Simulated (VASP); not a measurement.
# Al32HO48F in VASP: a series of runs

The runs below take Al32HO48F through single point, with r2SCAN+rVV10, optB86b-vdW, rev-vdW-DF2.

Program: VASP 6.6.1. These are calculated values, not measurements. Logs are shortened: lines on timing, memory, paths and dates and some standing lists are left out, and cuts for length are marked.

**1. Starting point**

The cell holds a slab with vacuum, 82 atoms: a = 9.518 Å, b = 9.518 Å, c = 23.672 Å, α = 90.00°, β = 90.00°, γ = 120.00°.

The cell was built by a generator and needn't be a form met in nature.

**2. Single point, r2SCAN+rVV10**

The input, INCAR:

```
PREC     = Accurate       # precision mode
ENCUT    = 400            # plane-wave cutoff, eV
EDIFF    = 1E-6           # SCF threshold, eV
ISMEAR   = 0              # smearing method
SIGMA    = 0.05           # smearing width, eV
LREAL    = Auto         
LASPH    = T              # aspherical terms in the spheres
NELM     = 80             # most SCF steps
ALGO     = Normal         # electronic algorithm
ISIF     = 2              # what is computed and relaxed
LWAVE    = F              # write WAVECAR
LCHARG   = F              # write CHGCAR
METAGGA  = R2SCAN         # meta-GGA
LMIXTAU  = T            
LUSE_VDW = T            
IVDW_NL  = 2            
BPARAM   = 11.95        
CPARAM   = 0.0093       
NBANDS   = 243            # bands
ISYM     = 0            
LUSENCCL = F
```

The input, KPOINTS:

```
regular mesh
0
Gamma
  1 1 1
```

The input, POSCAR:

```
Al32HO48F                               
1.0
    9.5180000000      0.0000000000      0.0000000000
   -4.7590000000      8.2428297932      0.0000000000
    0.0000000000      0.0000000000     23.6715122133
  Al              O               F               H             
    32    48     1     1
Selective dynamics
Direct
     0.0000000000000000    0.0000000000000000    0.1970793679999971   F   F   F
     0.3340421082901441    0.1672908515412210    0.3809183849658636   T   T   T
     0.3312846023147584    0.1666903934948440    0.2692502340133255   T   T   T
     0.1671792106394235    0.3351492004789527    0.4236884163460569   T   T   T
     0.9985057493503051    0.9997168971333193    0.3697890644276272   T   T   T
     0.3333333332999970    0.1666666667000030    0.1056121796000014   F   F   F
     0.1666666667000030    0.3333333332999970    0.1764151007999999   F   F   F
     0.1641481539328091    0.3332665585147306    0.2881574324694266   T   T   T
     0.0000000000000000    0.5000000000000000    0.1970793679999971   F   F   F
     0.3385429435205370    0.6696284414112629    0.3802626836724564   T   T   T
     0.3335839341505517    0.6668407488447070    0.2689609644397826   T   T   T
     0.1700406055347559    0.8347397791999358    0.4246230242288788   T   T   T
     0.0028274231633590    0.5024326512108093    0.3695334939368579   T   T   T
     0.3333333332999970    0.6666666667000030    0.1056121796000014   F   F   F
     0.1666666667000030    0.8333333332999970    0.1764151007999999   F   F   F
     0.1686490030228928    0.8345404998771974    0.2887367647079632   T   T   T
     0.5000000000000000    0.0000000000000000    0.1970793679999971   F   F   F
     0.8334181258611495    0.1625555382656114    0.3804329649807698   T   T   T
     0.8313885830470407    0.1639878336610548    0.2692259544209567   T   T   T
     0.6694500421668773    0.3310117115997953    0.4085589622956391   T   T   T
     0.5033529563275256    0.9973612916068170    0.3694506110498921   T   T   T
     0.8333333332999970    0.1666666667000030    0.1056121796000014   F   F   F
     0.6666666667000030    0.3333333332999970    0.1764151007999999   F   F   F
     0.6670531316769324    0.3341626389641915    0.2868306429140500   T   T   T
     0.5000000000000000    0.5000000000000000    0.1970793679999971   F   F   F
     0.8388583022112013    0.6713324572892824    0.3789912729987722   T   T   T
     0.8355139004566179    0.6691863745295062    0.2685697723202727   T   T   T
     0.6687406350892987    0.8512710875646289    0.4475227897011629   T   T   T
     0.4938915775140441    0.4974288431226074    0.3640998937803852   T   T   T
     0.8333333332999970    0.6666666667000030    0.1056121796000014   F   F   F
[... 28 lines left out ...]
     0.8468799999999987    0.3468799999999987    0.1410136402000006   F   F   F
     0.9889980664896567    0.1673219982897769    0.3260100205242322   T   T   T
     0.8293456842732068    0.3254271990449306    0.3281926773863188   T   T   T
     0.6793558345451701    0.0139729441094315    0.3241624729860266   T   T   T
     0.8436888461851283    0.0030869463353140    0.4164192259873422   T   T   T
     0.4978131244486326    0.3465088537102280    0.4161079281114320   T   T   T
     0.6629523694031795    0.1507820597604156    0.4179605171799696   T   T   T
     0.5127492437498685    0.3339801805618303    0.2337939769928316   T   T   T
     0.6663247703441171    0.1803934051300431    0.2332919085571188   T   T   T
     0.8207526911415884    0.4876015036151324    0.2336035015782172   T   T   T
     0.6531200000000013    0.5000000000000000    0.1410136402000006   F   F   F
     0.5000000000000000    0.6531200000000013    0.1410136402000006   F   F   F
     0.8468799999999987    0.8468799999999987    0.1410136402000006   F   F   F
     0.9907741275875728    0.6677607018871654    0.3256173737942947   T   T   T
     0.8326001842081144    0.8194331208566700    0.3265014828352885   T   T   T
     0.6769452119249005    0.5107911339737183    0.3269637460611996   T   T   T
     0.8457832625551446    0.5115962371793618    0.4173180731814875   T   T   T
     0.4985521090058662    0.8384192132943245    0.4158998019003783   T   T   T
     0.6633910129490338    0.6621404510746279    0.4212893484549973   T   T   T
     0.5135215178302505    0.8341895908851894    0.2333284553795508   T   T   T
     0.6661457626881616    0.6785353755871244    0.2336409316012680   T   T   T
     0.8211870546722029    0.9856806238308375    0.2334847247853301   T   T   T
     0.6635846598081621    0.8269105080384056    0.5179157528937781   T   T   T
     0.6280125358578311    0.5831621212129562    0.4522164751173549   T   T   T
```

Potentials or basis: VASP PAW PBE potentials, release 64 (Al, O, F, H).

Launch:

```console
> cat potpaw_PBE.64/Al/POTCAR potpaw_PBE.64/O/POTCAR potpaw_PBE.64/F/POTCAR potpaw_PBE.64/H/POTCAR > POTCAR
> mpirun -np 1 vasp_gam > vasp.out
```

OUTCAR:

```text
PREC = Accurate
   ENCUT = 400
   EDIFF = 1E-6
   ISMEAR = 0
   LREAL = Auto
   LASPH = T
   NELM = 80
   ISIF = 2
   METAGGA = R2SCAN
   IVDW_NL = 2
   BPARAM = 11.95
   ISYM = 0

 ion  position               nearest neighbor table
   1  0.000  0.000  0.197-  80 1.85  43 1.85  54 1.85  71 1.97  34 1.97  33 1.97   7 2.79  31 2.79
                            15 2.79  27 3.21   3 3.22  19 3.23
   2  0.334  0.167  0.381-  41 1.80  39 1.80  64 1.84  36 1.96  38 1.96  37 1.98   3 2.64  29 2.75
                             5 2.78  21 2.81  20 2.84  12 2.93   4 2.94
   3  0.331  0.167  0.269-  43 1.85  56 1.86  66 1.86  37 1.97  38 1.99  36 2.07   2 2.64  16 2.78
                             8 2.79  24 2.80   1 3.22  25 3.24  17 3.25
   4  0.167  0.335  0.424-  40 1.69  41 1.70  51 1.70  18 2.94   2 2.94  10 2.94  13 3.02  29 3.04
                             5 3.05   8 3.21
   5  0.999  1.000  0.370-  63 1.85  52 1.89  41 1.91  60 1.94  73 1.94  38 1.96  18 2.71  26 2.72
                             2 2.78   4 3.05  12 3.06  28 3.29  32 3.32   8 3.36  16 3.36
   6  0.333  0.167  0.106-  35 1.85  33 1.85  58 1.85   7 3.22  15 3.22  23 3.22
   7  0.167  0.333  0.176-  35 1.85  34 1.85  45 1.85  44 1.98  43 1.98  42 2.01   8 2.65   1 2.79
                            25 2.79   9 2.79   6 3.22  14 3.22  22 3.22
   8  0.164  0.333  0.288-  60 1.86  50 1.86  37 1.87  42 1.94  43 1.96  44 1.96   7 2.65  19 2.78
                             3 2.79  11 2.79   4 3.21  29 3.26  13 3.34   5 3.36
   9  0.000  0.500  0.197-  42 1.86  55 1.86  68 1.86  59 1.97  46 1.97  45 1.97  15 2.79  23 2.79
                             7 2.79  27 3.23  11 3.23  19 3.25
  10  0.339  0.670  0.380-  76 1.78  51 1.81  53 1.82  48 1.96  49 1.96  50 1.99  11 2.63  21 2.71
                            29 2.73  13 2.78   4 2.94  12 2.94  28 3.16
  11  0.334  0.667  0.269-  78 1.86  55 1.86  44 1.86  48 1.99  49 2.00  50 2.01  10 2.63  16 2.78
                             8 2.79  32 2.79  17 3.23  25 3.23   9 3.23
  12  0.170  0.835  0.425-  39 1.69  53 1.70  52 1.70   2 2.93  26 2.94  10 2.94  13 3.03  21 3.04
                             5 3.06  16 3.22
  13  0.003  0.502  0.370-  53 1.89  40 1.89  75 1.91  50 1.92  61 1.93  72 1.94  26 2.75  10 2.78
                            18 2.81  20 2.90   4 3.02  12 3.03   8 3.34  16 3.34
  14  0.333  0.667  0.106-  47 1.85  45 1.85  70 1.85  15 3.22   7 3.22  31 3.22
  15  0.167  0.833  0.176-  47 1.85  46 1.85  33 1.85  54 1.98  55 1.99  56 2.01  16 2.66   9 2.79
[... 66 lines left out ...]
  66  0.513  0.334  0.234-  25 1.86   3 1.86  24 1.93  23 2.00
  67  0.666  0.180  0.233-  19 1.86  17 1.86  24 1.93  23 1.98
  68  0.821  0.488  0.234-  27 1.86   9 1.86  24 1.93  23 2.00
  69  0.653  0.500  0.141-  30 1.85  23 1.85  25 1.97
  70  0.500  0.653  0.141-  31 1.85  14 1.85  25 1.97
  71  0.847  0.847  0.141-  30 1.85  31 1.85   1 1.97
  72  0.991  0.668  0.326-  16 1.86  26 1.93  13 1.94  27 2.01
  73  0.833  0.819  0.327-  32 1.86  26 1.90   5 1.94  27 1.99
  74  0.677  0.511  0.327-  24 1.89  29 1.90  26 1.97  27 2.05  20 2.56
  75  0.846  0.512  0.417-  20 1.71  26 1.80  13 1.91
  76  0.499  0.838  0.416-  28 1.73  10 1.78  21 1.85
  77  0.663  0.662  0.421-  82 0.98  28 1.88  26 1.91  29 2.09
  78  0.514  0.834  0.233-  17 1.86  11 1.86  32 1.98  31 1.99
  79  0.666  0.679  0.234-  27 1.85  25 1.86  32 1.98  31 2.00
  80  0.821  0.986  0.233-   1 1.85  19 1.85  32 1.97  31 1.99
  81  0.664  0.827  0.518-  28 1.68
  82  0.628  0.583  0.452-  77 0.98

IMPORTANT INFORMATION: All symmetrisations will be switched off!
NOSYMM: (Re-)initialisation of all symmetry stuff for point group C_1.

----------------------------------------------------------------------------------------

                                     Primitive cell

  volume of cell :    1857.1545

[... 216 lines left out ...]
   ISTART =      0    job   : 0-new  1-cont  2-samecut
   ICHARG =      2    charge: 1-file 2-atom 10-const
   ISPIN  =      1    spin polarized calculation?
   LNONCOLLINEAR =      F non collinear calculations
   LSORBIT =      F    spin-orbit coupling
   LASPH  =      T    aspherical Exc in radial PAW
   ENCUT  =  400.0 eV  29.40 Ry    5.42 a.u.  15.52 15.52 38.60*2*pi/ulx,y,z
   NELM   =     80;   NELMIN=  2; NELMDL= -5     # of ELM steps
   EDIFF  = 0.1E-05   stopping-criterion for ELM
   LREAL  =      T    real-space projection
   EDIFFG = 0.1E-04   stopping-criterion for IOM
   NSW    =      0    number of steps for IOM
   IBRION =     -1    ionic relax: 0-MD 1-quasi-New 2-CG
   NFREE  =      0    steps in history (QN), initial steepest desc. (CG)
   ISIF   =      2    stress and relaxation
   ISYM   =      0    0-nonsym 1-usesym 2-fastsym
   POTIM  = 0.5000    time-step for ionic-motion
   TEBEG  =    0.0;   TEEND  =   0.0 temperature during run
   PSTRESS=    0.0 pullay stress
   NELECT =     392.0000    total number of electrons
   NUPDOWN=      -1.0000    fix difference up-down
   EMIN   =  10.00;   EMAX   =-10.00  energy-range for DOS
   EFERMI =   0.00;   METHOD = LEGACY
   ISMEAR =     0;   SIGMA  =   0.05  broadening in eV -4-tet -1-fermi 0-gaus
   EFERMI_NEDOS =   21; number of points for ismear=-14 and -15
   IALGO  =     38    algorithm
   IMIX   =      4    mixing-type and parameters
     AMIX     =   0.40;   BMIX     =  1.00
     AMIX_MAG =   1.60;   BMIX_MAG =  1.00
  volume/ion in A,a.u.               =      22.65       152.84
  Fermi-wavevector in a.u.,A,eV,Ry     =   0.974737  1.841986 12.927065  0.950112
  Thomas-Fermi vector in A             =   2.105221
   LORBIT       =      0    0 simple, 1 ext, 2 COOP (PROOUT), +10 PAW based schemes
   METAGGA = R2SCAN    functional components
   LHFCALC =     F    Hartree Fock is set to
   AEXX    =    0.0000 exact exchange contribution
   IVDW_NL    =     2    kernel type
   BPARAM     =11.9500
   IVDW    =     0    specifies the selected vdW correction
   LEPSILON=     F    determine dielectric tensor
   LRPA    =     F    only Hartree local field effects (RPA)
 non-spin polarized calculation
 Gauss-broadening in eV      SIGMA  =   0.05
  energy-cutoff  :      400.00
  volume of cell :     1857.15
 maximum number of plane-waves:     16839
 NGX is ok and might be reduce to    64
   NGX = 31   NGY = 31   NGZ = 77

 number of electron     391.9999963 magnetization

 Free energy of the ion-electron system (eV)
  ---------------------------------------------------
  ext. energy  EPLUGINS =         0.00000000
  ---------------------------------------------------
  free energy    TOTEN  =      -742.08994821 eV

  energy without entropy =     -742.08994821  energy(sigma->0) =     -742.08994821

 E-fermi :  -0.6492     XC(G=0):  -5.2250

 val. band max:       -0.9503709395   @ k =   0.0000   0.0000   0.0000
 cond. band min:      -0.1569840511   @ k =   0.0000   0.0000   0.0000
 fundamental gap:      0.7933868884
 Fermi energy:        -0.6491756595

 k-point     1 :       0.0000    0.0000    0.0000
  band No.  band energies     occupation
      1     -23.5624      2.00000
      2     -22.0791      2.00000
      3     -21.4613      2.00000
      4     -20.7648      2.00000
      5     -20.6854      2.00000
      6     -20.6311      2.00000
[... 200 lines left out ...]
    207       4.9203      0.00000
    208       5.5801      0.00000
 [bands above 208 left out]

------------------------ aborting loop because EDIFF is reached ----------------------------------------

  FORCE on cell =-STRESS in cart. coord.  units (eV):
  Direction    XX          YY          ZZ          XY          YZ          ZX
  --------------------------------------------------------------------------------------
  -------------------------------------------------------------------------------------
  Total      -25.7296525    -23.4550378    -84.2972159     -0.6314108     -0.2263057      0.3003028
  in kB      -22.1971117    -20.2347892    -72.7236684     -0.5447215     -0.1952352      0.2590728
  external PRESSURE =     -38.3851898 kB  Pullay stress =       0.0000000 kB

 VOLUME and BASIS-vectors are now :
 -----------------------------------------------------------------------------
  energy-cutoff  :      400.00
  volume of cell :     1857.15
      direct lattice vectors                 reciprocal lattice vectors
     9.518000000  0.000000000  0.000000000     0.105064089  0.060658780 -0.000000000
    -4.759000000  8.242829793  0.000000000     0.000000000  0.121317560  0.000000000
     0.000000000  0.000000000 23.671512213     0.000000000 -0.000000000  0.042244872

 POSITION                                       TOTAL-FORCE (eV/Angst)
 -----------------------------------------------------------------------------------
      0.00000      0.00000      4.66517        -0.022482      0.018579     -2.023348
      2.38328      1.37895      9.01691         0.002227     -0.013881      0.089530
      2.35989      1.37400      6.37356        -0.017619     -0.006280      0.020101
     -0.00376      2.76258     10.02935         0.013620     -0.010763      0.072994
      4.74613      8.24050      8.75347        -0.023593     -0.016363      0.155034
      2.37950      1.37380      2.50000        -0.006385     -0.002099      7.198158
[... 74 lines left out ...]
      2.38073      6.81608     12.25985        -0.002994      0.025608     -0.404094
      3.20215      4.80691     10.70465        -0.000948      0.226433     -0.196524
 -----------------------------------------------------------------------------------
    total drift:                                0.000263      0.004720     -0.008152

  FREE ENERGIE OF THE ION-ELECTRON SYSTEM (eV)
  ---------------------------------------------------
  free  energy   TOTEN  =      -742.0899482064 eV

  energy  without entropy=     -742.0899482064  energy(sigma->0) =     -742.08994821
```

It took 21 min on 1 × NVIDIA H100 80GB with 1 thread of AMD EPYC 7R13 (Zen 3), shared host; peak memory 2.1 GiB.

What came out:

```yaml
Free_energy: -742.0899 eV
Largest_force: 7.201 eV/Å
Band_gap_on_the_k_mesh: 0.79 eV, direct
```

Forces in eV/Å, atoms in the order of the input:
```
Al  -0.022  0.019 -2.023
Al   0.002 -0.014  0.090
Al  -0.018 -0.006  0.020
Al   0.014 -0.011  0.073
Al  -0.024 -0.016  0.155
Al  -0.006 -0.002  7.198
Al   0.015 -0.007 -0.691
Al   0.004 -0.001 -0.061
Al   0.011  0.045 -1.968
Al   0.021  0.022  0.101
Al   0.010  0.009  0.020
Al   0.013 -0.021  0.069
Al   0.010  0.000  0.141
Al   0.009  0.003  7.201
Al   0.016  0.000 -0.629
Al   0.008 -0.002 -0.062
Al   0.029 -0.029 -1.943
Al   0.000 -0.042  0.115
Al   0.000 -0.034  0.010
Al   0.002  0.011  0.150
Al   0.027 -0.018  0.148
Al   0.003 -0.005  7.201
Al  -0.001 -0.013 -0.901
Al   0.004 -0.010 -0.073
Al  -0.059  0.061 -1.995
Al   0.026  0.039  0.089
Al   0.000  0.005  0.013
Al   0.027 -0.059  0.121
Al  -0.029 -0.011  0.120
Al  -0.007  0.010  7.190
Al  -0.012 -0.013 -0.477
Al  -0.001  0.005 -0.039
O    2.112  0.625 -1.299
O   -1.602  1.521 -1.303
O   -0.482 -2.122 -1.297
O   -0.041  0.090  0.049
O    0.011 -0.059  0.033
O    0.082  0.044  0.020
O   -0.131 -0.111 -0.323
O    0.154 -0.052 -0.326
O   -0.030  0.163 -0.323
O    0.063 -0.018 -0.026
O   -0.017  0.059 -0.027
O   -0.050 -0.053 -0.029
O    2.054  0.588 -1.264
O   -1.587  1.484 -1.278
O   -0.529 -2.090 -1.279
O   -0.077  0.014  0.031
O    0.004 -0.081  0.035
O    0.080  0.028  0.021
O   -0.130 -0.103 -0.311
O    0.133 -0.071 -0.331
O   -0.033  0.169 -0.324
O    0.049 -0.016 -0.031
O   -0.018  0.055 -0.028
O   -0.048 -0.045 -0.022
O    2.085  0.648 -1.301
O   -1.579  1.511 -1.274
O   -0.519 -2.086 -1.269
O   -0.091  0.047  0.032
O   -0.054 -0.065  0.059
O    0.067  0.059  0.035
O   -0.112 -0.015 -0.195
O    0.147 -0.082 -0.379
O   -0.001  0.146 -0.401
O    0.074 -0.012 -0.023
O   -0.019  0.073 -0.022
O   -0.042 -0.048 -0.031
O    2.087  0.585 -1.259
O   -1.572  1.484 -1.306
O   -0.486 -2.139 -1.319
O   -0.083  0.054  0.047
O    0.022 -0.088  0.027
O    0.060  0.003  0.061
O   -0.130 -0.095 -0.387
O    0.067 -0.039 -0.191
O    0.046 -0.132  0.063
O    0.054 -0.021 -0.036
O   -0.008  0.055 -0.028
O   -0.047 -0.029 -0.033
F   -0.003  0.026 -0.404
H   -0.001  0.226 -0.197
```

Caveat: the cutoff is under 1.25 times the usual one of these potentials, so pressure, stress and relaxed cells hold a basis-set (Pulay) error; the PAW data sets were made with another functional, which shifts forces and pressure a little. r2SCAN opens gaps a little over a GGA but as a rule still falls short of measured ones.

(Part 1 of 2 ends here.)
